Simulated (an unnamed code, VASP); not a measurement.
# Cross-check of Si2Ni between VASP and the unnamed code, part 2 of 2

One calculation is typed for both programs; each brings its own data sets. How far apart do they land? The structure shown is the end of the unnamed-code relaxation below.

VASP 6.6.1 and the unnamed code.

So far: The structure; the unnamed code: relaxation, PBEsol; VASP: single point, PBEsol, pair 1; Comparison.

## 5. The unnamed code: relaxation, PBEsol

Level of this step: the unnamed code beside VASP: Kohn-Sham DFT, plane waves, PBEsol (unnamed code).

This run makes the geometry at which the two programs are then compared. The cell compared in this pair holds 78.04 Å³, against 77.87 Å³ for the pair before.

The structure compared here is the end of the unnamed-code relaxation.

input.yaml reads:

```yaml
crystal:
  lattice:
    - [3.830972565, 0.0, 0.0]
    - [0.0, 3.830972565, 0.0]
    - [0.0, 0.0, 5.28304182]
  atoms:
    - { symbol: Ni, position: [0.0, 0.0, 0.0] }
    - { symbol: Ni, position: [0.5, 0.5, 0.5] }
    - { symbol: Si, position: [0.5, 0.0, 0.25] }
    - { symbol: Si, position: [0.5, 0.0, 0.75] }
    - { symbol: Si, position: [0.0, 0.5, 0.75] }
    - { symbol: Si, position: [0.0, 0.5, 0.25] }
kpoints:
  mp_grid: { grid: [11, 11, 8] }
scf:
  occupations: { method: fermi_dirac, width: 0.05 }
hamiltonian:
  xc: pbesol
  pseudopotentials: { kind: paw, paw: { folder: soft_1 }, xc_functional: pbe }
basis:
  ecutwfc: 600
output:
  forces: true
  stress: true
  write_density: true
  write_potential: true
  elf: true
  volumetric_format: npy
relax:
  f_tol: 0.005
  max_steps: 70
  cell: { stress_tol: 0.02, p_target: 0, fix: [c, alpha, beta, gamma] }
```

Command:

```console
$ dft run input.yaml --threads 4 --pin off --max-ram 10240MiB --backend cpu --events-out ev --progress --plain --runs-dir out
```

Numbers of over 12 decimals in the logs are rounded to 6 here.

The log of the run:

```text
[...]
Crystal: 6 atoms, lattice volume = 77.536 Å³
Basis set: ecut = 600 eV, 2589 PW (Γ), exchange–correlation on 64×64×90 points (8 copies of the dense FFT grid, shifted against one another)
Bands: 32, of which v1, the nominal top of the filled ones, is band 26 counted from 1 (25 counted from 0)
Symmetry: 32 space group operations
[...]
k-points: 105 of 968
[...]
--- Relaxed structure (3 steps of the walk, 3 accepted, 1 SCFs on fresh bases) ---
[...]
cell:  # Å, volume = 78.0403 Å³
    - [3.843416, 0, 0.0]
    - [0, 3.843416, 0.0]
    - [0.0, 0.0, 5.28304182]
  atoms:
    - { symbol: Ni, position: [0, 0, 0] }
    - { symbol: Ni, position: [0.5, 0.5, 0.5] }
    - { symbol: Si, position: [0.5, 0, 0.25] }
    - { symbol: Si, position: [0.5, 0, 0.75] }
    - { symbol: Si, position: [0, 0.5, 0.75] }
    - { symbol: Si, position: [0, 0.5, 0.25] }
[key lines of the parts left out:]
SCF converged after 7 iterations
Free energy (F): -14098.658162 eV
Fermi energy:    13.319926 eV
P = ⅓ Tr σ = 0.4333 GPa (4.333 kbar)
```

Run time: 32 s. Hardware: 4 threads of Arm Neoverse V1, shared host; peak memory 0.66 GiB.

## 6. VASP: single point, PBEsol, pair 2

The same cell, functional, mesh and smearing now go to VASP, with its own data sets.

INCAR reads:

```
SYSTEM = Si2Ni
PREC = Accurate
ENCUT = 600
EDIFF = 1E-06
NELM = 120
ISMEAR = -1
SIGMA = 0.05
LREAL = .FALSE.
ALGO = Normal
GGA = PS
NBANDS = 24
LASPH = .TRUE.
LORBIT = 11
LWAVE = .FALSE.
LCHARG = .FALSE.
ISIF = 2
GGA_COMPAT = .FALSE.
KPAR = 2
```

POSCAR reads:

```
Si2Ni
1.0
    3.8434164429      0.0000000000      0.0000000000
    0.0000000000      3.8434164429      0.0000000000
    0.0000000000      0.0000000000      5.2830418200
Ni Si
2 4
Direct
    0.0000000000      0.0000000000      0.0000000000
    0.5000000000      0.5000000000      0.5000000000
    0.5000000000      0.0000000000      0.2500000000
    0.5000000000      0.0000000000      0.7500000000
    0.0000000000      0.5000000000      0.7500000000
    0.0000000000      0.5000000000      0.2500000000
```

KPOINTS reads:

```
Automatic mesh
0
Gamma
11 11 8
0 0 0
```

Potentials, in the order of the species: Ni and Si (PBE family, release 64).

Command:

```console
$ mpirun -np 2 vasp_std
```

The log of the run:

```text
[banner, memory and clock lines left out]
running    2 mpi-ranks, on    1 nodes
[...]
[... a notice as in an earlier step ...]

 LDA part: xc-table for (Slater+PW92), standard interpolation
 POSCAR, INCAR and KPOINTS ok, starting setup
[...]
entering main loop
       N       E                     dE             d eps       ncg     rms          rms(c)
DAV:   1     0.205104364079E+03    0.20510E+03   -0.17007E+04  5040   0.175E+03
DAV:   2    -0.265251270482E+02   -0.23163E+03   -0.22277E+03  5056   0.338E+02
DAV:   3    -0.420780319620E+02   -0.15553E+02   -0.15143E+02  6536   0.987E+01
DAV:   4    -0.425191441978E+02   -0.44111E+00   -0.43939E+00  5992   0.159E+01
[...]
DAV:  13    -0.379607883622E+02    0.29296E-04   -0.24748E-04  7088   0.295E-01    0.207E-02
DAV:  14    -0.379607880403E+02    0.32184E-06   -0.22000E-05  7256   0.685E-02    0.399E-03
DAV:  15    -0.379607880981E+02   -0.57797E-07   -0.46165E-07  3856   0.663E-03
   1 F= -.37960788E+02 E0= -.37954362E+02  d E =-.128531E-01
```

Parts of OUTCAR (step 6):

```text
  Total        0.0456372      0.0456372      0.6759920      0.0000000      0.0000000      0.0000000
  in kB        0.9369370      0.9369370     13.8782013      0.0000000      0.0000000      0.0000000
  external PRESSURE =       5.2506918 kB  Pullay stress =       0.0000000 kB

 POSITION                                       TOTAL-FORCE (eV/Angst)
 -----------------------------------------------------------------------------------
      0.00000      0.00000      0.00000        -0.000000     -0.000000     -0.000000
      1.92171      1.92171      2.64152         0.000000      0.000000      0.000000
      1.92171      0.00000      1.32076         0.000000      0.000000      0.000000
      1.92171      0.00000      3.96228        -0.000000      0.000000     -0.000000
      0.00000      1.92171      3.96228         0.000000     -0.000000      0.000000
      0.00000      1.92171      1.32076        -0.000000     -0.000000     -0.000000
 -----------------------------------------------------------------------------------
    total drift:                                0.000000      0.000000     -0.000000

  FREE ENERGIE OF THE ION-ELECTRON SYSTEM (eV)
  ---------------------------------------------------
  free  energy   TOTEN  =       -37.9607880981 eV

  energy  without entropy=      -37.9479350103  energy(sigma->0) =      -37.95436155

[... 1 part as in an earlier step ...]

[... 2 further parts left out ...]
[key lines of the parts left out:]
E-fermi :  10.5317
```

The run ends at a pressure of 0.53 GPa.

## 7. Differences

What differs besides the data sets and the points named for the pairs above, as far as they apply: the data sets hold 52 valence electrons in the unnamed code (on its PAW soft_1 files) and 36 in VASP. Total energies have different zeros and are not compared.

The two programs side by side:

| quantity | unnamed code | VASP | difference |
| --- | --- | --- | --- |
| pressure (GPa) | 0.43 | 0.53 | -0.09 |

## 8. What came out

```json
{
  "difference in pressure (single point, PBEsol, pair 1)": "-0.081 GPa",
  "difference in pressure (single point, PBEsol, pair 2)": "-0.092 GPa"
}
```

The difference in pressure is -0.092 GPa (single point, PBEsol, pair 2), within the 1 GPa picked in this series as the mark of a large difference. The data sets hold unlike numbers of valence electrons (52 in the unnamed code and 36 in VASP), so part of the differences may come from the potentials. Such differences can come from data sets, numerical settings and the points named under the comparisons, not from the functional's error against experiment.

[Lines on the potential files, build, host, timing and source positions are cut from VASP's logs without a mark.]

[Logs are printed without paths, hosts, clocks, repeated set-up lines and the standing remarks that a program may print on its own settings, such as how far it seeks lower states.]

[Hosts, paths, dates, database ids (printed as entryN), source tags and the programs' standing remarks are cut or masked in the printed files.]

[VASP runs that did not converge can be left out without a line of their own.]
